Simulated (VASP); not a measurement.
Computed with PBE GGA, VASP's PBE PAW potentials (set 64) (plane waves; VASP 6.6.1).

Input for VASP

### KPOINTS
```
Automatic mesh
0
Gamma
11 11 9
0 0 0
```

### INCAR
```
# general
SYSTEM = AlB2
PREC   = Accurate
ENCUT  = 520
LREAL  = F
LASPH  = T

# electronic loop
EDIFF  = 1E-6
NELM   = 100
ALGO   = Normal

# smearing
ISMEAR = 1
SIGMA  = 0.1

# functional
GGA    = PE

# ions
ISIF   = 2

# output
LWAVE  = F
LCHARG = F
```

POSCAR:
```
AlB2
3.0447790
  0.4925579164  -0.8702795835   0.0000000000
  0.4925579164   0.8702795835   0.0000000000
  0.0000000000   0.0000000000   1.0563663241
Al B
1 2
Cartesian
  0.0000000000   0.0000000000   0.0000000000
  0.4925579164   0.2900937747   0.5281831621
  0.5045743593  -0.2900937747   0.5281831621
```

POTCAR, in this order: Al B (PBE.64 set). Program: vasp_std.

Question: Estimate the energy per atom (σ→0), largest force, band gap (on the k-mesh).

Answer: 
The energy per atom (σ→0) is -5.746 eV/atom and the band gap (on the k-mesh) is none (metal, semimetal or under 0.01 eV). The largest force comes out as 0.708 eV/Å.

OSZICAR:
```
...
DAV:   5    -0.186876580986E+02   -0.74701E-06   -0.74555E-06  6648   0.142E-02    0.539E+00
DAV:   6    -0.174288102037E+02    0.12588E+01   -0.26787E+00  5824   0.975E+00    0.252E+00
DAV:   7    -0.172407966829E+02    0.18801E+00   -0.90138E-01  6808   0.564E+00    0.867E-01
DAV:   8    -0.172381741896E+02    0.26225E-02   -0.11045E-02  5520   0.122E+00    0.171E-01
DAV:   9    -0.172381340331E+02    0.40157E-04   -0.34241E-04  8032   0.143E-01    0.777E-02
DAV:  10    -0.172381370913E+02   -0.30583E-05   -0.10220E-05  6472   0.286E-02    0.142E-02
DAV:  11    -0.172381374833E+02   -0.39199E-06   -0.43828E-07  5336   0.770E-03
   1 F= -.17238137E+02 E0= -.17238352E+02  d E =0.643083E-03
```

The compound is AlB2 in the AlB2 type structure. The cell is strained slightly off its ideal hexagonal shape and was not relaxed at this level, and atoms are displaced from their ideal sites. The electron count is odd and the run is not spin-polarised, which forces a metal.
